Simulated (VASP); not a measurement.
Level of theory: r2SCAN meta-GGA, VASP's PBE PAW potentials (set 64) (plane waves; VASP).

The input files of a VASP run:

**POSCAR**
```
RbVF3
4.1850970
  1.0000000774   0.0000000000   0.0000000000
  0.0000000000   1.0000000774   0.0000000000
  0.0000000000   0.0000000000   1.0000000774
Rb V F
1 1 3
Cartesian
  0.0000000000   0.0000000000   0.0000000000
  0.5000000387   0.5000000387   0.5000000387
  0.0000000000   0.5000000387   0.5000000387
  0.5000000387   0.0000000000   0.5000000387
  0.5000000387   0.5000000387   0.0000000000
```

**KPOINTS**
```
kpoints
0
G
7 7 7
```

### INCAR
```
! general
SYSTEM   =  RbVF3
PREC     =  Accurate
ENCUT    =  520
LREAL    =  .False.   ! projection in real space or not
LASPH    =  .True.   ! aspherical one-centre terms
NBANDS   =  78

! electronic loop
EDIFF    =  1E-7   ! SCF stop (eV)
NELM     =  100   ! most electronic steps
ALGO     =  Normal
LMAXMIX  =  4   ! l cut-off of mixed one-centre charges
LMIXTAU  =  .True.

! smearing
ISMEAR   =  0
SIGMA    =  0.01

! functional
METAGGA  =  R2SCAN

! spin
ISPIN    =  2   ! spin-polarised

! output
LWAVE    =  .False.
LCHARG   =  .False.
LORBIT   =  10
NEDOS    =  1001   ! DOS grid

! other
LOPTICS  =  .True.
LPEAD    =  .True.
CSHIFT   =  0.1
```

POTCAR, in this order: Rb_sv V_sv F (PBE.64 set). Program: vasp_std. The INCAR's line for the spin-polarised start is left out here.

The dielectric response may not be converged in the k-mesh; for small gaps it tends to come out too large. The run has a spin-polarised start. Other spin orders were not tried in this run.

Question: What does the run give for the energy per atom (σ→0), cell moment?

Answer: 
The energy per atom (σ→0) is -10.551 eV/atom. The cell moment is 3.00 μB.

File OSZICAR:
```
...
DAV:  13    -0.527533184102E+02   -0.32613E-02   -0.64063E-04  6636   0.993E-02    0.328E-02
DAV:  14    -0.527535435185E+02   -0.22511E-03   -0.10464E-04  7088   0.387E-02    0.106E-02
DAV:  15    -0.527535364950E+02    0.70235E-05   -0.61557E-06  7048   0.935E-03    0.777E-03
DAV:  16    -0.527535428216E+02   -0.63266E-05   -0.90153E-07  6816   0.400E-03    0.299E-03
DAV:  17    -0.527535444968E+02   -0.16752E-05   -0.29407E-07  6756   0.220E-03    0.991E-04
DAV:  18    -0.527535445080E+02   -0.11179E-07   -0.67013E-08  6226   0.107E-03
   1 F= -.52753545E+02 E0= -.52753545E+02  d E =-.345683E-19  mag=     3.0000
 imaginary and real dielectric function
```

The structure comes from a computed database's RbVF3 entry (Pm-3m); how it stands against other phases isn't given here. It was relaxed first.
